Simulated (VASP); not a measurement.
Here is the system:

```xyz
3
Lattice="0.0000 2.7591 2.7591 2.7591 0.0000 2.7591 2.7591 2.7591 0.0000" Properties=species:S:1:pos:R:3 pbc="T T T"
Si     1.4996     1.4296     1.3796
Si     4.1387     4.1387     4.1387
Ni     0.0000     0.0000     0.0000
```

Level of theory: PBE GGA, VASP's PBE PAW potentials (set 64) (plane waves; VASP 6.6.1). Run with 400 eV cut-off, 7×7×7 Γ-centred mesh, first-order Methfessel-Paxton smearing of 0.10 eV, potentials Si Ni.

**Question.** The ions are relaxed. Give the cell that the relaxation ends in.

**Answer.** 
```xyz
3
Lattice="0.0000 2.7591 2.7591 2.7591 0.0000 2.7591 2.7591 2.7591 0.0000" Properties=species:S:1:pos:R:3 pbc="T T T"
Si     1.4190     1.3960     1.3796
Si     4.1789     4.1554     4.1384
Ni     0.0403     2.7759     2.7593
```
Space group Fm-3m (225), at a tolerance of 0.03 Å.

**Question.** How much energy does the relaxation gain?

**Answer.** The energy (σ→0) changes by -17.4 meV/atom, in 8 ionic steps.

The compound is NiSi2 in the fluorite structure. In the starting cell atoms are displaced from their ideal sites. This run relaxes the ions in a fixed cell. The run is not spin-polarised, so no magnetic state was tried.
